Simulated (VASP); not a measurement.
A VASP calculation is set up with these files.

File POSCAR:
```
LiCl
3.5951010
  0.0000000000   0.7071066988   0.7071066988
  0.7071066988   0.0000000000   0.7071066988
  0.7071066988   0.7071066988   0.0000000000
Li Cl
1 1
Cartesian
  0.0119897012  -0.0021701105   0.0077322118
  0.6951169976   0.7092768093   0.6993744871
```

File KPOINTS:
```
Automatic mesh
0
Gamma
6 6 6
0 0 0
```

**INCAR**
```
ALGO = Normal
EDIFF = 1E-6
ENCUT = 400
GGA = PE
ISIF = 2
ISMEAR = -1
LASPH = .True.
LCHARG = .False.
LREAL = .False.
LWAVE = .False.
NELM = 100
PREC = Accurate
SIGMA = 0.05
SYSTEM = LiCl
```

POTCAR, in this order: Li_sv Cl (PBE.64 set). Program: vasp_std.

Problem. Write an equivalent input for the unnamed code.

Solution. One equivalent input (not run):
Unnamed-code input:
```yaml
crystal:
  lattice:
    - [0.0000000, 2.5421200, 2.5421200]
    - [2.5421200, 0.0000000, 2.5421200]
    - [2.5421200, 2.5421200, 0.0000000]
  atoms:
    - { symbol: Li, position: [-0.0045450, 0.0154800, 0.0014760] }
    - { symbol: Cl, position: [0.5045450, 0.4845200, 0.4985240] }
kpoints:
  mp_grid: { grid: [6, 6, 6] }
hamiltonian:
  xc: pbe
  pseudopotentials: { kind: paw }
scf:
  occupations: { method: fermi_dirac, width: 0.05 }
  max_iter: 100
output: { forces: true, stress: true, eigenvalues: true }
```
Limits of the translation: each code has its own PAW files, so the cut-off isn't converted (ENCUT is set for VASP's; basis.ecutwfc is left out, and the unnamed code then takes the one that its files recommend); the unnamed code stops its SCF on the density residual and VASP on the energy change (EDIFF).

The structure comes from a computed database's LiCl entry; how it stands against other phases isn't given here. The cell was not relaxed at this level, atoms are displaced from their ideal sites.
